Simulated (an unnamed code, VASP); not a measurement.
# One calculation of AlHg, two programs

```
Al Hg
1.0
     0.06137    3.06853    3.06853
     3.06853    0.06137    3.06853
     3.12990    3.12990    0.00000
Al Hg
1 1
Cartesian
  0.0000 0.0000 0.0000
  4.6949 4.6949 4.6028
```

Change from the starting cell: strain = 0.04.

Alike in both runs: task relaxation of the atoms; functional PBE; k mesh 8 × 8 × 8; occupations fermi-dirac, width 0.05 eV; no spin polarisation.

```csv
,VASP,unnamed code
version,VASP 6.6.1,unnamed code
potentials or method,"VASP PAW PBE potentials, release 64 (Al, Hg)",unnamed-code PAW
plane-wave cutoff (eV),520,420
valence electrons in the cell,15,23
```

```tsv
	VASP	unnamed code	unnamed code less VASP
gap on the k mesh at the Fermi level, each at its own relaxed structure (eV)	none	none	-
energy change over the relaxation (meV/atom)	-6	-6	+0.1
```

A gap of «none» marks a metal or a gap that the smearing closes. The two sets of potentials don't hold the same shells in valence.

 The runs have no spin-orbit coupling, so splittings on Hg are missing.

Run times:

|  | VASP | unnamed code |
| --- | --- | --- |
| wall time | not given | 11 s |
| run on | 1 core | 2 threads |
| processor | AMD EPYC 9R45 (Zen 5) | Arm Neoverse V2 |
| launch command | `mpirun -np 1 vasp_std > vasp.out` | `dft run input.yaml --threads 2 --pin off --max-ram 5632MiB --backend cpu --events-out ev --progress --plain --runs-dir out` |

Each run was timed once on a host shared with other jobs, which can slow it. The unnamed code's time covers its whole relaxation, of 4 steps. The unnamed code was a development build. These times show the scale of the cost.
